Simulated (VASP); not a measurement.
Input:

```
KSe
1.0
    0.00000     3.29547     3.29547
    3.29547     0.00000     3.29547
    3.29547     3.29547     0.00000
K Se
1 1
Direct
  0.00000   0.00000   0.00000
  0.50000   0.50000   0.50000
```

All values below come from PBEsol GGA, VASP's PBE PAW potentials (set 64) (plane waves; VASP). Settings: 400 eV cut-off, Gaussian smearing of 0.050 eV, potentials K_sv Se.

The run has a spin-polarised start. Other spin orders were not tried in this run.

Task: Give the spin-up energies of bands 6 to 9 at the high-symmetry points, in eV from the Fermi level.

Result: 
```csv
band,Γ,X,U,L,W
6,-0.20,-1.35,-1.20,-1.82,-1.05
7,-0.20,-0.61,-1.11,-0.67,-1.05
8,-0.20,-0.61,-0.67,-0.67,-0.95
9,3.51,4.41,5.26,5.31,6.20
```

Task: Give the spin-down energies of bands 6 to 9 at the high-symmetry points, in eV from the Fermi level.

Result: 
```tsv
band	Γ	X	U	L	W
6	0.52	-0.77	-0.61	-1.27	-0.44
7	0.52	0.06	-0.50	0.01	-0.44
8	0.52	0.06	0.01	0.01	-0.30
9	3.64	4.54	5.41	5.46	6.38
```

It has no gap at this level: it comes out as a metal or semimetal.

The structure comes from a computed database's KSe entry (Fm-3m); how it stands against other phases isn't given here. It was relaxed first, which changed the volume by -7 %.
